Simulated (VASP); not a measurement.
# BH₃S: constrained RPA: how the levels kept from screening move one pair's Coulomb integrals

BH₃S, molecule in box, 5 atoms in the cell. PBE, constrained RPA for the effective Coulomb interaction; PAW potentials B_GW, S_GW, H_GW (PBE set).

Room added around the molecule (Å): 8; Target states: HOMO and LUMO; Empty bands asked for: 301; Cutoff of the response function (eV): 80.

## Input

INCAR.step1:
```
SYSTEM = BH3S
ENCUT    = 420            ! plane-wave cutoff, eV
PREC     = Accurate       ! precision mode
ISMEAR   = -1             ! smearing method
SIGMA    = 0.02           ! smearing width, eV
LASPH    = .TRUE.         ! aspherical terms in the spheres
EDIFF    = 1E-7           ! SCF threshold, eV
GGA      = PE             ! functional
ALGO     = Normal         ! electronic algorithm
NELM     = 150            ! most SCF steps
LWAVE    = .TRUE.         ! write WAVECAR
LCHARG   = .FALSE.        ! write CHGCAR
```

INCAR.step2, as INCAR.step1 but for:
```
- NELM = 150
+ NELM = 40
+ NELMIN = 12
+ NBANDS = 307
+ LOPTICS = .TRUE.
```

INCAR.step3:
```
SYSTEM = BH3S
ENCUT    = 420            ! plane-wave cutoff, eV
PREC     = Accurate       ! precision mode
ISMEAR   = -1             ! smearing method
SIGMA    = 0.02           ! smearing width, eV
LASPH    = .TRUE.         ! aspherical terms in the spheres
GGA      = PE             ! functional
ALGO     = CRPA           ! electronic algorithm
NBANDS   = 308            ! bands
ENCUTGW  = 80             ! cutoff of the response function
PRECFOCK = Fast         
LOCALIZED_BASIS= BLOCH        
LWAVE    = .FALSE.        ! write WAVECAR
LCHARG   = .FALSE.        ! write CHGCAR
NTARGET_STATES= 6 7           
```

INCAR.step4, as INCAR.step3 but for:
```
+ NCRPA_BANDS = 6 7
```

INCAR.step5 to INCAR.step6 change the same tag again: NCRPA_BANDS = 5 6 7 8, 4 5 6 7 8 9.

KPOINTS:
```
k-points
0
Gamma
  1 1 1
```

POSCAR:
```
BH3S
1.0
   11.0400000000      0.0000000000      0.0000000000
    0.0000000000     10.5700000000      0.0000000000
    0.0000000000      0.0000000000      8.5800000000
B S H
1 1 3
Direct
    0.4684148500      0.4649337700      0.5131468500
    0.5185778900      0.6217833500      0.4848951000
    0.3623641200      0.4521239400      0.5336713300
    0.5371829700      0.3782166500      0.5115268100
    0.6376358800      0.5997871300      0.4663286700
```

Commands (each step's output is kept before the next begins):
```
cat potpaw_PBE.64/B_GW/POTCAR potpaw_PBE.64/S_GW/POTCAR potpaw_PBE.64/H_GW/POTCAR > POTCAR
cp INCAR.step1 INCAR
mpirun -np 4 vasp_std > vasp.out
cp INCAR.step2 INCAR
mpirun -np 4 vasp_std > vasp.out
cp INCAR.step3 INCAR
mpirun -np 4 vasp_std > vasp.out
rm WFULL*.tmp
cp INCAR.step4 INCAR
mpirun -np 4 vasp_std > vasp.out
rm WFULL*.tmp
cp INCAR.step5 INCAR
mpirun -np 4 vasp_std > vasp.out
rm WFULL*.tmp
cp INCAR.step6 INCAR
mpirun -np 4 vasp_std > vasp.out
```

## Result

- Smallest screened Coulomb mean in the table (eV): 7.65
- Largest (eV): 7.72

The same integrals with different levels kept from screening:

| Transitions left out of the screening | Number of target states | Screened Coulomb mean (eV) | Screened exchange between states (eV) | Bare exchange between states (eV) |
|---|---|---|---|---|
| nothing | 2 | 7.65 | 0.56 | 1.61 |
| HOMO and LUMO (bands 6 to 7) | 2 | 7.67 | 0.91 | 1.61 |
| HOMO-1 to LUMO+1 (bands 5 to 8) | 2 | 7.68 | 0.91 | 1.61 |
| HOMO-2 to LUMO+2 (bands 4 to 9) | 2 | 7.72 | 0.92 | 1.61 |

Target levels:

| Band | Energy (eV) | Occupation |
|---|---|---|
| 6 | -7.03 | 1.00 |
| 7 | -1.98 | 0.00 |

VASP 6.6.1 took 341 s on 4 cores (AMD EPYC 7R13 (Zen 3)), a shared host.
